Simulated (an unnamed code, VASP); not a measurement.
# GaN (F-43m) in two plane-wave programs, part 2 of 2

Aim: how closely do two programs agree when they are given the same cell, functional and k mesh? The cell is taken from a series of runs on this material, whose earlier steps may have relaxed, scaled, displaced or heated it; both programs get it as it stands.

VASP 6.6.1 and the unnamed code.

So far: Starting point; the unnamed code: relaxation of cell and atoms, r2SCAN.

## (3) VASP: relaxation of cell and atoms, r2SCAN

Level of this step: r2SCAN; plane waves and PAW (Ga_d, N) (VASP).

The same cell, functional and mesh now go to VASP, with its own data sets.

Lines of VASP's logs that name or quote its potential files are left out.

File INCAR:

```
SYSTEM = GaN
PREC = Accurate
ENCUT = 660
EDIFF = 1E-07
NELM = 120
ISMEAR = 0
SIGMA = 0.01
LREAL = .FALSE.
ALGO = Normal
METAGGA = R2SCAN
LASPH = .TRUE.
NBANDS = 15
LORBIT = 11
LWAVE = .FALSE.
LCHARG = .FALSE.
ISIF = 3
IBRION = 2
NSW = 80
EDIFFG = -0.005
GGA_COMPAT = .FALSE.
NELMIN = 4
EFERMI = MIDGAP
LMIXTAU = .TRUE.
```

File POSCAR:

```
GaN
1.0
    0.0000000000      2.2490600000      2.2490600000
    2.2490600000      0.0000000000      2.2490600000
    2.2490600000      2.2490600000      0.0000000000
Ga N
1 1
Direct
    0.0000000000      0.0000000000      0.0000000000
    0.2500000000      0.2500000000      0.2500000000
```

File KPOINTS:

```
Automatic mesh
0
Gamma
11 11 11
0 0 0
```

PAW data sets: Ga_d and N (PBE family, release 64).

Launch:

```bash
> mpirun -np 1 vasp_std
```

Numbers of over 12 decimals in the logs are rounded to 6 here.

The program printed:

```text
[banner, memory and clock lines left out]
running    1 mpi-ranks, on    1 nodes
 distrk:  each k-point on    1 cores,    1 groups
 distr:  one band on    1 cores,    1 groups

 POSCAR found type information on POSCAR GaN
 POSCAR found :  2 types and       2 ions
|                                                                             |
|               ----> ADVICE to this user running VASP <----                  |
|                                                                             |
|     You enforced a specific xc type in the INCAR file but a different       |
|     [... a line on the potential file left out ...]
|     I HOPE YOU KNOW WHAT YOU ARE DOING!                                     |
|                                                                             |

 LDA part: xc-table for (None), standard interpolation
 POSCAR, INCAR and KPOINTS ok, starting setup
 FFT: planning ... GRIDC
 FFT: planning ... GRID_SOFT
 FFT: planning ... GRID
 WAVECAR not read
 entering main loop
       N       E                     dE             d eps       ncg     rms          rms(c)
DAV:   1     0.830355653479E+02    0.83036E+02   -0.11018E+04  1872   0.252E+03
DAV:   2    -0.194457546147E+02   -0.10248E+03   -0.95228E+02  1897   0.384E+02
DAV:   3    -0.267216963425E+02   -0.72759E+01   -0.72325E+01  1946   0.887E+01
DAV:   4    -0.268183147362E+02   -0.96618E-01   -0.96595E-01  2056   0.113E+01
DAV:   5    -0.268197088413E+02   -0.13941E-02   -0.13941E-02  2073   0.119E+00    0.719E+00
DAV:   6    -0.215485282349E+02    0.52712E+01   -0.35607E+00  2520   0.459E+01    0.268E+00
DAV:   7    -0.219640849717E+02   -0.41556E+00   -0.68641E-01  2040   0.989E+00    0.179E+00
DAV:   8    -0.217646617947E+02    0.19942E+00   -0.33571E-01  1904   0.714E+00    0.140E+00
DAV:   9    -0.218121205541E+02   -0.47459E-01   -0.17641E-01  1694   0.518E+00    0.673E-01
DAV:  10    -0.218969986047E+02   -0.84878E-01   -0.53093E-02  1687   0.336E+00    0.311E-01
DAV:  11    -0.219033873449E+02   -0.63887E-02   -0.16754E-03  2257   0.493E-01    0.294E-01
DAV:  12    -0.219023067847E+02    0.10806E-02   -0.94205E-05  1708   0.120E-01    0.256E-01
DAV:  13    -0.218974935969E+02    0.48132E-02   -0.31170E-03  1945   0.646E-01    0.214E-01
DAV:  14    -0.218974810739E+02    0.12523E-04   -0.23564E-04  1995   0.188E-01    0.170E-01
DAV:  15    -0.218974985988E+02   -0.17525E-04   -0.52549E-06  2177   0.225E-02    0.161E-01
DAV:  16    -0.218975312405E+02   -0.32642E-04   -0.28415E-05  1931   0.824E-02    0.268E-02
DAV:  17    -0.218975332472E+02   -0.20067E-05   -0.92644E-06  2211   0.804E-02    0.161E-02
DAV:  18    -0.218975386197E+02   -0.53725E-05   -0.26458E-06  1883   0.227E-02    0.940E-03
DAV:  19    -0.218975394679E+02   -0.84824E-06   -0.26950E-06  2047   0.242E-02    0.140E-03
DAV:  20    -0.218975410632E+02   -0.15952E-05   -0.44921E-07  1764   0.769E-03    0.258E-03
DAV:  21    -0.218975410493E+02    0.13871E-07   -0.96908E-08  1470   0.381E-03
   1 F= -.21897541E+02 E0= -.21897541E+02  d E =-.218975E+02
 curvature:   0.00 expect dE= 0.000E+00 dE for cont linesearch  0.000E+00
 trial: gam= 0.00000 g(F)=  0.507E-45 g(S)=  0.183E-02 ort = 0.000E+00 (trialstep = 0.100E+01)
 search vector abs. value=  0.183E-02
 bond charge predicted
       N       E                     dE             d eps       ncg     rms          rms(c)
DAV:   1    -0.219165515507E+02   -0.19010E-01   -0.22202E-01  1925   0.126E+01    0.836E-01
DAV:   2    -0.219013020289E+02    0.15250E-01   -0.19327E-02  2100   0.434E+00    0.386E-01
DAV:   3    -0.218974478099E+02    0.38542E-02   -0.38941E-03  1953   0.236E+00    0.107E-01
DAV:   4    -0.218975048873E+02   -0.57077E-04   -0.83256E-04  1853   0.326E-01    0.347E-02
DAV:   5    -0.218974480984E+02    0.56789E-04   -0.12953E-04  2203   0.206E-01    0.155E-02
DAV:   6    -0.218974309627E+02    0.17136E-04   -0.22260E-05  2149   0.764E-02    0.387E-03
DAV:   7    -0.218974555440E+02   -0.24581E-04   -0.62375E-06  1778   0.380E-02    0.465E-03
DAV:   8    -0.218974540103E+02    0.15337E-05   -0.22506E-07  1832   0.547E-03    0.348E-03
DAV:   9    -0.218974584447E+02   -0.44344E-05   -0.88918E-07  1834   0.187E-02    0.283E-04
DAV:  10    -0.218974578018E+02    0.64295E-06   -0.66552E-08  1372   0.325E-03    0.220E-04
DAV:  11    -0.218974581235E+02   -0.32168E-06   -0.10271E-08  1001   0.172E-03    0.109E-04
DAV:  12    -0.218974580734E+02    0.50056E-07   -0.46778E-09   966   0.115E-03
   2 F= -.21897458E+02 E0= -.21897458E+02  d E =0.829759E-04
 trial-energy change:    0.000083  1 .order    0.000012   -0.001830    0.001855
 step:   0.4680(harm=  0.4966)  dis= 0.00000  next Energy=   -21.897962 (dE=-0.421E-03)
 bond charge predicted
       N       E                     dE             d eps       ncg     rms          rms(c)
DAV:   1    -0.219033512699E+02   -0.58931E-02   -0.62060E-02  1932   0.658E+00    0.448E-01
DAV:   2    -0.218990232136E+02    0.43281E-02   -0.55721E-03  2107   0.234E+00    0.205E-01
DAV:   3    -0.218979388363E+02    0.10844E-02   -0.10542E-03  1939   0.121E+00    0.580E-02
DAV:   4    -0.218979933623E+02   -0.54526E-04   -0.23566E-04  1845   0.177E-01    0.185E-02
DAV:   5    -0.218979649869E+02    0.28375E-04   -0.36829E-05  2261   0.105E-01    0.766E-03
DAV:   6    -0.218979682211E+02   -0.32342E-05   -0.68945E-06  2109   0.381E-02    0.210E-03
DAV:   7    -0.218979648459E+02    0.33751E-05   -0.17546E-06  1750   0.192E-02    0.249E-03
DAV:   8    -0.218979651217E+02   -0.27578E-06   -0.43609E-08  1414   0.235E-03    0.211E-03
DAV:   9    -0.218979632074E+02    0.19143E-05   -0.21302E-07  1571   0.761E-03    0.135E-04
DAV:  10    -0.218979636646E+02   -0.45718E-06   -0.19217E-08   903   0.260E-03    0.840E-05
DAV:  11    -0.218979635436E+02    0.12103E-06   -0.53104E-09   938   0.926E-04    0.567E-05
DAV:  12    -0.218979635332E+02    0.10371E-07   -0.18639E-09   917   0.794E-04
   3 F= -.21897964E+02 E0= -.21897964E+02  d E =-.422484E-03
 curvature:  -0.25 expect dE=-0.897E-06 dE for cont linesearch -0.897E-06
 trial: gam=-0.04252 g(F)=  0.122E-45 g(S)=  0.363E-05 ort = 0.815E-04 (trialstep = 0.894E+00)
 search vector abs. value=  0.728E-08
 reached required accuracy - stopping structural energy minimisation
```

Hardware: 1 MPI rank of Intel Xeon 6975P-C (Granite Rapids), shared host.

OUTCAR, selected parts (step 3):

```text
ion  position               nearest neighbor table
   1  0.000  0.000  0.000-   2 1.95   2 1.95   2 1.95   2 1.95
   2  0.250  0.250  0.250-   1 1.95   1 1.95   1 1.95   1 1.95

  LATTYP: Found a face centered cubic cell.
 ALAT       =     4.4981200000

 Subroutine GETGRP returns: Found 24 space group operations
 (whereof 24 operations were pure point group operations)

The static configuration has the point symmetry T_d .

 Found     56 irreducible k-points:

   k-points           NKPTS =     56   k-points in BZ     NKDIM =     56   number of bands    NBANDS=     15

   dimension x,y,z NGX =    28 NGY =   28 NGZ =   28
   dimension x,y,z NGXF=    56 NGYF=   56 NGZF=   56

   ENCUT  =  660.0 eV  48.51 Ry    6.96 a.u.   6.66  6.66  6.66*2*pi/ulx,y,z

   NELECT =      18.0000    total number of electrons

 k-points in reciprocal lattice and weights: Automatic mesh
   0.00000000  0.00000000  0.00000000       0.001
   0.09090909  0.00000000  0.00000000       0.006
   0.18181818  0.00000000  0.00000000       0.006
   0.27272727  0.00000000  0.00000000       0.006
   0.36363636  0.00000000  0.00000000       0.006
   0.45454545  0.00000000  0.00000000       0.006
   0.09090909  0.09090909  0.00000000       0.005
   0.18181818  0.09090909  0.00000000       0.018
   0.27272727  0.09090909  0.00000000       0.018
[...]
-0.36363636  0.45454545  0.18181818       0.018
  -0.27272727  0.45454545  0.18181818       0.018

 average (electrostatic) potential at core
       1 -68.3065       2 -64.9786

 E-fermi :   6.0835

 k-point     1 :       0.0000    0.0000    0.0000
  band No.  band energies     occupation
    ...
      5      -8.4595      2.00000
      6      -8.4595      2.00000
      7       5.0219      2.00000
      8       5.0220      2.00000
      9       5.0220      2.00000
     10       7.1450      0.00000
     11      16.0295      0.00000
     12      16.0295      0.00000
     13      16.0295      0.00000
     14      23.5837      0.00000
    ...

 k-point     2 :       0.0909    0.0000    0.0000
  band No.  band energies     occupation
    ...
      5      -8.4605      2.00000
      6      -8.4605      2.00000
      7       4.0811      2.00000
      8       4.9308      2.00000
      9       4.9308      2.00000
     10       7.8876      0.00000
     11      15.6023      0.00000
     12      16.1736      0.00000
     13      16.1737      0.00000
     14      23.4609      0.00000
    ...

 k-point     3 :       0.1818    0.0000    0.0000
  band No.  band energies     occupation
    ...
      5      -8.4603      2.00000
      6      -8.4603      2.00000
      7       2.4181      2.00000
      8       4.6985      2.00000
      9       4.6985      2.00000
     10       8.9510      0.00000
     11      14.8654      0.00000
     12      16.4331      0.00000
     13      16.4331      0.00000
     14      22.4687      0.00000
    ...

  Total        0.0070783      0.0070783      0.0070783     -0.0000000      0.0000000      0.0000000
  in kB        0.4957589      0.4957589      0.4957589     -0.0000000      0.0000000      0.0000000
  external PRESSURE =       0.4957589 kB  Pullay stress =       0.0000000 kB

  energy-cutoff  :      660.00
  volume of cell :       22.88
      direct lattice vectors                 reciprocal lattice vectors
    -0.000000000  2.253098204  2.253098204    -0.221916648  0.221916648  0.221916648
     2.253098204 -0.000000000  2.253098204     0.221916648 -0.221916648  0.221916648
     2.253098204  2.253098204  0.000000000     0.221916648  0.221916648 -0.221916648

 POSITION                                       TOTAL-FORCE (eV/Angst)
 -----------------------------------------------------------------------------------
     -0.00000      0.00000      0.00000        -0.000000     -0.000000     -0.000000
      1.12655      1.12655      1.12655         0.000000      0.000000      0.000000
 -----------------------------------------------------------------------------------
    total drift:                               -0.000001     -0.000001     -0.000001

  FREE ENERGIE OF THE ION-ELECTRON SYSTEM (eV)
  ---------------------------------------------------
  free  energy   TOTEN  =       -21.8979635332 eV

  energy  without entropy=      -21.8979635332  energy(sigma->0) =      -21.89796353

 reached required accuracy - stopping structural energy minimisation

 total charge
# of ion       s       p       d       tot
------------------------------------------
    1        0.757   0.879  10.190  11.825
    2        1.229   2.536   0.000   3.765
--------------------------------------------------
tot          1.986   3.415  10.190  15.591

[... 3 further parts left out ...]
```

The run keeps the 24 symmetry operations of its start, so it cannot find a distortion of lower symmetry.

## (4) Differences

Known differences besides the potentials themselves: VASP keeps PBE cores, the unnamed code makes them for the functional; fixed occupations in the unnamed code, narrow Gaussian smearing in VASP; the cutoff is 500 eV in the unnamed code and 660 eV in VASP; the unnamed code adds a Pulay correction to the stress that steers its cell, VASP none. Total energies have different zeros and are not compared.

Compared:

```
                                         quantity  unnamed  VASP  difference
                                      volume (Å³)   22.75  22.88     -0.54 %
edge a after relaxation, in the typed setting (Å)   3.181  3.186     -0.18 %
```

## (5) Results

```json
{
  "difference in volume (relaxation of cell and atoms, r2SCAN)": "-0.54 %"
}
```

What this shows: The difference in volume is -0.54 % (relaxation of cell and atoms, r2SCAN), within the 1.2 % picked in this series as the mark of a large difference, as far as the stopping tolerances let one tell. Such differences can come from data sets, numerical settings and the points named under the comparisons, not from the functional's error against experiment.

[Lines on the potential files, build, host, timing and source positions are cut from VASP's logs without a mark.]

[Logs are printed without paths, hosts, clocks, repeated set-up lines and the standing remarks that a program may print on its own settings, such as how far it seeks lower states.]

[Hosts, paths, dates, database ids (printed as entryN), source tags and the programs' standing remarks are cut or masked in the printed files.]

[VASP runs that did not converge can be left out without a line of their own.]
